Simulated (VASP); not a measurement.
# CaTlBr3 (Pm-3m) in VASP: further runs

The runs below take CaTlBr3 through single point, with PBE.

Program: VASP 6.6.1. These are calculated values, not measurements. Logs are shortened: lines on timing, memory, paths and dates and some standing lists are left out, and cuts for length are marked.

## (1) The cell of the first run

Symmetry: Pm-3m, No. 221, cubic system. The conventional cell has a = 5.801 Å, b = 5.801 Å, c = 5.801 Å, α = 90.00°, β = 90.00°, γ = 90.00°. Tl (site symmetry m-3m) has 12 Br at 4.10 Å and 8 Ca at 5.02 Å within 5.4 Å. Within 3.8 Å of Ca (site symmetry m-3m) lie 6 Br at 2.90 Å. Within 3.8 Å of Br (site symmetry 4/mmm) lie 2 Ca at 2.90 Å.

## (2) Single point, PBE (39.05 Å³/atom)

Input file INCAR:

```
  PREC = Accurate
  ENCUT = 500
  EDIFF = 1E-6
  ISMEAR = 0
  SIGMA = 0.01
  LREAL = False
  LASPH = True
  NELM = 120
  ALGO = Normal
  ISIF = 2
  LWAVE = False
  LCHARG = True
  GGA = PE
  LELF = True
  LVHAR = True
  NBANDS = 30
  GGA_COMPAT = False
```

Input file KPOINTS:

```
regular mesh
0
Gamma
  4 4 4
```

Input file POSCAR:

```
CaTlBr3
1.0
    5.8014261016      0.0000000000      0.0000000000
    0.0000000000      5.8014261016      0.0000000000
    0.0000000000      0.0000000000      5.8014261016
Tl Ca Br
1 1 3
Direct
    0.0000000000      0.0000000000      0.0000000000
    0.5000000000      0.5000000000      0.5000000000
    0.5000000000      0.5000000000      0.0000000000
    0.5000000000      0.0000000000      0.5000000000
    0.0000000000      0.5000000000      0.5000000000
```

Potentials or basis: VASP PAW PBE potentials, release 64 (Tl_d, Ca_sv, Br).

Run with:

```
> cat potpaw_PBE.64/Tl_d/POTCAR potpaw_PBE.64/Ca_sv/POTCAR potpaw_PBE.64/Br/POTCAR > POTCAR
> mpirun -np 1 vasp_std > vasp.out
```

OUTCAR:

```text
PREC = Accurate
   ENCUT = 500
   EDIFF = 1E-6
   ISMEAR = 0
   LREAL = False
   LASPH = True
   NELM = 120
   ISIF = 2
   GGA = PE

 ion  position               nearest neighbor table
   1  0.000  0.000  0.000-
   2  0.500  0.500  0.500-   3 2.90   4 2.90   5 2.90   3 2.90   4 2.90   5 2.90
   3  0.500  0.500  0.000-   2 2.90   2 2.90
   4  0.500  0.000  0.500-   2 2.90   2 2.90
   5  0.000  0.500  0.500-   2 2.90   2 2.90

  LATTYP: Found a simple cubic cell.
 ALAT       =     5.8014261016

  Lattice vectors:

 A1 = (   5.8014261016,   0.0000000000,   0.0000000000)
 A2 = (   0.0000000000,   5.8014261016,   0.0000000000)
 A3 = (   0.0000000000,   0.0000000000,   5.8014261016)

Analysis of symmetry for initial positions (statically):
=====================================================================
 Subroutine PRICEL returns:
 Original cell was already a primitive cell.

 Routine SETGRP: Setting up the symmetry group for a
 simple cubic supercell.

 Subroutine GETGRP returns: Found 48 space group operations
 (whereof 48 operations were pure point group operations)
 out of a pool of 48 trial point group operations.

The static configuration has the point symmetry O_h .

Analysis of symmetry for dynamics (positions and initial velocities):
=====================================================================
 Subroutine PRICEL returns:
 Original cell was already a primitive cell.

 Routine SETGRP: Setting up the symmetry group for a
 simple cubic supercell.

 Subroutine GETGRP returns: Found 48 space group operations
 (whereof 48 operations were pure point group operations)
 out of a pool of 48 trial point group operations.

The dynamic configuration has the point symmetry O_h .

 Subroutine INISYM returns: Found 48 space group operations
 (whereof 48 operations are pure point group operations),
 and found     1 'primitive' translations

----------------------------------------------------------------------------------------

                                     Primitive cell

  volume of cell :     195.2560

  direct lattice vectors                    reciprocal lattice vectors
     5.801426102  0.000000000  0.000000000     0.172371410  0.000000000  0.000000000
     0.000000000  5.801426102  0.000000000     0.000000000  0.172371410  0.000000000
     0.000000000  0.000000000  5.801426102     0.000000000  0.000000000  0.172371410

  length of vectors
     5.801426102  5.801426102  5.801426102     0.172371410  0.172371410  0.172371410

  position of ions in fractional coordinates (direct lattice)
     0.000000000  0.000000000  0.000000000
     0.500000000  0.500000000  0.500000000
     0.500000000  0.500000000  0.000000000
     0.500000000  0.000000000  0.500000000
     0.000000000  0.500000000  0.500000000

  ion indices of the primitive-cell ions
   primitive index   ion index
                 1           1
                 2           2
                 3           3
                 4           4
                 5           5

----------------------------------------------------------------------------------------

 KPOINTS: regular mesh

Automatic generation of k-mesh.
 Grid dimensions read from file:
 generate k-points for:    4    4    4

 Generating k-lattice:

  Cartesian coordinates                     Fractional coordinates (reciprocal lattice)
     0.043092853  0.000000000  0.000000000     0.250000000  0.000000000  0.000000000
     0.000000000  0.043092853  0.000000000     0.000000000  0.250000000  0.000000000
     0.000000000  0.000000000  0.043092853     0.000000000  0.000000000  0.250000000

  Length of vectors
     0.043092853  0.043092853  0.043092853

  Shift w.r.t. Gamma in fractional coordinates (k-lattice)
     0.000000000  0.000000000  0.000000000

 Subroutine IBZKPT returns following result:
 ===========================================

 Found     10 irreducible k-points:

 Following reciprocal coordinates:
            Coordinates               Weight
  0.000000  0.000000  0.000000      1.000000
  0.250000  0.000000  0.000000      6.000000
  0.500000  0.000000  0.000000      3.000000
  0.250000  0.250000  0.000000     12.000000
  0.500000  0.250000  0.000000     12.000000
  0.500000  0.500000  0.000000      3.000000
  0.250000  0.250000  0.250000      8.000000
  0.500000  0.250000  0.250000     12.000000
  0.500000  0.500000  0.250000      6.000000
  0.500000  0.500000  0.500000      1.000000
   k-points           NKPTS =     10   k-points in BZ     NKDIM =     10   number of bands    NBANDS=     30
   number of dos      NEDOS =    301   number of ions     NIONS =      5
   total plane-waves  NPLWV =  74088
   dimension x,y,z NGX =    42 NGY =   42 NGZ =   42
   dimension x,y,z NGXF=    84 NGYF=   84 NGZF=   84
   ions per type =               1   1   3
   NGX,Y,Z   is equivalent  to a cutoff of  12.04, 12.04, 12.04 a.u.
   NGXF,Y,Z  is equivalent  to a cutoff of  24.07, 24.07, 24.07 a.u.
 SYSTEM =  unknown system
   PREC   = accura    normal or accurate (medium, high low for compatibility)
   ISTART =      0    job   : 0-new  1-cont  2-samecut
   ICHARG =      2    charge: 1-file 2-atom 10-const
   ISPIN  =      1    spin polarized calculation?
   LNONCOLLINEAR =      F non collinear calculations
   LSORBIT =      F    spin-orbit coupling
   LASPH  =      T    aspherical Exc in radial PAW
   ENCUT  =  500.0 eV  36.75 Ry    6.06 a.u.  10.58 10.58 10.58*2*pi/ulx,y,z
   NELM   =    120;   NELMIN=  2; NELMDL= -5     # of ELM steps
   EDIFF  = 0.1E-05   stopping-criterion for ELM
   LREAL  =      F    real-space projection
   EDIFFG = 0.1E-04   stopping-criterion for IOM
   NSW    =      0    number of steps for IOM
   IBRION =     -1    ionic relax: 0-MD 1-quasi-New 2-CG
   NFREE  =      0    steps in history (QN), initial steepest desc. (CG)
   ISIF   =      2    stress and relaxation
   ISYM   =      2    0-nonsym 1-usesym 2-fastsym
   POTIM  = 0.5000    time-step for ionic-motion
   TEBEG  =    0.0;   TEEND  =   0.0 temperature during run
   PSTRESS=    0.0 pullay stress
   NELECT =      44.0000    total number of electrons
   NUPDOWN=      -1.0000    fix difference up-down
   EMIN   =  10.00;   EMAX   =-10.00  energy-range for DOS
   EFERMI =   0.00;   METHOD = LEGACY
   ISMEAR =     0;   SIGMA  =   0.01  broadening in eV -4-tet -1-fermi 0-gaus
   EFERMI_NEDOS =   21; number of points for ismear=-14 and -15
   IALGO  =     38    algorithm
   IMIX   =      4    mixing-type and parameters
     AMIX     =   0.40;   BMIX     =  1.00
     AMIX_MAG =   1.60;   BMIX_MAG =  1.00
  volume/ion in A,a.u.               =      39.05       263.53
  Fermi-wavevector in a.u.,A,eV,Ry     =   0.996225  1.882593 13.503308  0.992465
  Thomas-Fermi vector in A             =   2.128299
   LORBIT       =      0    0 simple, 1 ext, 2 COOP (PROOUT), +10 PAW based schemes
   GGA     = PE    functional components
   LHFCALC =     F    Hartree Fock is set to
   AEXX    =    0.0000 exact exchange contribution
   IVDW    =     0    specifies the selected vdW correction
   LEPSILON=     F    determine dielectric tensor
   LRPA    =     F    only Hartree local field effects (RPA)
 non-spin polarized calculation
 Gauss-broadening in eV      SIGMA  =   0.01
  energy-cutoff  :      500.00
  volume of cell :      195.26
 maximum number of plane-waves:      4982
   NGX = 21   NGY = 21   NGZ = 21

 number of electron      44.0000013 magnetization

 Free energy of the ion-electron system (eV)
  ---------------------------------------------------
  ext. energy  EPLUGINS =         0.00000000
  ---------------------------------------------------
  free energy    TOTEN  =       -16.70279036 eV

  energy without entropy =      -16.70279036  energy(sigma->0) =      -16.70279036

 E-fermi :  -0.4859     XC(G=0):  -7.5015

 val. band max:       -0.5316158415   @ k =   0.5000   0.5000   0.5000
 cond. band min:       2.7014716507   @ k =   0.5000   0.0000   0.0000
 fundamental gap:      3.2330874923
 Fermi energy:        -0.4858819948

 k-point     1 :       0.0000    0.0000    0.0000
  band No.  band energies     occupation
      1     -39.7420      2.00000
      2     -20.7582      2.00000
      3     -20.7582      2.00000
      4     -20.7582      2.00000
      5     -13.4858      2.00000
      6     -13.1953      2.00000
[... 22 lines left out ...]
     29       4.8139      0.00000
     30       5.3002      0.00000

 k-point     2 :       0.2500    0.0000    0.0000
  band No.  band energies     occupation
      1     -39.7420      2.00000
      2     -20.7646      2.00000
      3     -20.7581      2.00000
      4     -20.7581      2.00000
      5     -13.4389      2.00000
      6     -13.2001      2.00000
[... 22 lines left out ...]
     29       5.2264      0.00000
     30       5.3098      0.00000

 k-point     3 :       0.5000    0.0000    0.0000
  band No.  band energies     occupation
      1     -39.7419      2.00000
      2     -20.7711      2.00000
      3     -20.7580      2.00000
      4     -20.7580      2.00000
      5     -13.3875      2.00000
      6     -13.2088      2.00000
[... 22 lines left out ...]
     29       5.3013      0.00000
     30       5.3169      0.00000

 k-point     4 :       0.2500    0.2500    0.0000
  band No.  band energies     occupation
      1     -39.7419      2.00000
      2     -20.7646      2.00000
      3     -20.7645      2.00000
      4     -20.7580      2.00000
      5     -13.3925      2.00000
      6     -13.1998      2.00000
[... 22 lines left out ...]
     29       5.2935      0.00000
     30       6.0773      0.00000

 k-point     5 :       0.5000    0.2500    0.0000
  band No.  band energies     occupation
      1     -39.7419      2.00000
      2     -20.7710      2.00000
      3     -20.7645      2.00000
      4     -20.7579      2.00000
      5     -13.3417      2.00000
      6     -13.2065      2.00000
[... 22 lines left out ...]
     29       5.4850      0.00000
     30       6.1807      0.00000

 k-point     6 :       0.5000    0.5000    0.0000
  band No.  band energies     occupation
      1     -39.7419      2.00000
      2     -20.7709      2.00000
      3     -20.7709      2.00000
      4     -20.7578      2.00000
      5     -13.2910      2.00000
      6     -13.2041      2.00000
[... 22 lines left out ...]
     29       5.7774      0.00000
     30       7.4503      0.00000

 k-point     7 :       0.2500    0.2500    0.2500
  band No.  band energies     occupation
      1     -39.7419      2.00000
      2     -20.7645      2.00000
      3     -20.7644      2.00000
      4     -20.7644      2.00000
      5     -13.3469      2.00000
      6     -13.1987      2.00000
[... 22 lines left out ...]
     29       6.0538      0.00000
     30       6.0538      0.00000

 k-point     8 :       0.5000    0.2500    0.2500
  band No.  band energies     occupation
      1     -39.7419      2.00000
      2     -20.7709      2.00000
      3     -20.7644      2.00000
      4     -20.7644      2.00000
      5     -13.2968      2.00000
      6     -13.2049      2.00000
[... 22 lines left out ...]
     29       5.9592      0.00000
     30       6.2492      0.00000

 k-point     9 :       0.5000    0.5000    0.2500
  band No.  band energies     occupation
      1     -39.7419      2.00000
      2     -20.7708      2.00000
      3     -20.7708      2.00000
      4     -20.7643      2.00000
      5     -13.2472      2.00000
      6     -13.2034      2.00000
[... 22 lines left out ...]
     29       5.8736      0.00000
     30       7.1269      0.00000

 k-point    10 :       0.5000    0.5000    0.5000
  band No.  band energies     occupation
      1     -39.7419      2.00000
      2     -20.7707      2.00000
      3     -20.7707      2.00000
      4     -20.7707      2.00000
      5     -13.2027      2.00000
      6     -13.2027      2.00000
[... 22 lines left out ...]
     29       6.2485      0.00000
     30       6.2485      0.00000

------------------------ aborting loop because EDIFF is reached ----------------------------------------

  FORCE on cell =-STRESS in cart. coord.  units (eV):
  Direction    XX          YY          ZZ          XY          YZ          ZX
  --------------------------------------------------------------------------------------
  -------------------------------------------------------------------------------------
  Total       -1.1998413     -1.1998413     -1.1998413     -0.0000000      0.0000000     -0.0000000
  in kB       -9.8453262     -9.8453262     -9.8453262     -0.0000000      0.0000000     -0.0000000
  external PRESSURE =      -9.8453262 kB  Pullay stress =       0.0000000 kB

 VOLUME and BASIS-vectors are now :
 -----------------------------------------------------------------------------
  energy-cutoff  :      500.00
  volume of cell :      195.26
      direct lattice vectors                 reciprocal lattice vectors
     5.801426102  0.000000000  0.000000000     0.172371410  0.000000000  0.000000000
     0.000000000  5.801426102  0.000000000     0.000000000  0.172371410  0.000000000
     0.000000000  0.000000000  5.801426102     0.000000000  0.000000000  0.172371410

 POSITION                                       TOTAL-FORCE (eV/Angst)
 -----------------------------------------------------------------------------------
      0.00000      0.00000      0.00000         0.000000      0.000000      0.000000
      2.90071      2.90071      2.90071         0.000000      0.000000      0.000000
      2.90071      2.90071      0.00000         0.000000      0.000000      0.000000
      2.90071      0.00000      2.90071         0.000000      0.000000      0.000000
      0.00000      2.90071      2.90071         0.000000      0.000000      0.000000
 -----------------------------------------------------------------------------------
    total drift:                                0.000000     -0.000000     -0.000000

  FREE ENERGIE OF THE ION-ELECTRON SYSTEM (eV)
  ---------------------------------------------------
  free  energy   TOTEN  =       -16.7027903596 eV

  energy  without entropy=      -16.7027903596  energy(sigma->0) =      -16.70279036
```

Run time: 65 s. Hardware: 1 thread of Intel Xeon 8481C, shared host; peak memory 0.28 GiB.

Results:

```
Free energy            : -16.7028 eV
Pressure               : -1.0 GPa
Band gap on the k mesh : 3.23 eV (least direct gap 3.61 eV)
```

Levels at points of the mesh, in eV from the valence-band top:
| k point | band 19 | band 20 | band 21 | band 22 | band 23 | band 24 | band 25 | band 26 |
| --- | --- | --- | --- | --- | --- | --- | --- | --- |
| (0.00, 0.00, 0.00) | -0.51 | -0.36 | -0.36 | -0.36 | 4.74 | 4.74 | 4.74 | 4.85 |
| (0.50, 0.00, 0.00) | -0.63 | -0.61 | -0.38 | -0.38 | 3.23 | 4.29 | 4.29 | 4.91 |
| (0.50, 0.50, 0.00) | -0.94 | -0.81 | -0.81 | 0.00 | 3.87 | 4.02 | 4.02 | 5.77 |
| (0.50, 0.50, 0.50) | -1.32 | 0.00 | 0.00 | 0.00 | 4.60 | 4.60 | 4.60 | 6.35 |

Caveat: spin-orbit coupling is left out, which moves the levels of the heavy elements. A k mesh can miss the band edges.

[end of part 1 of 2]
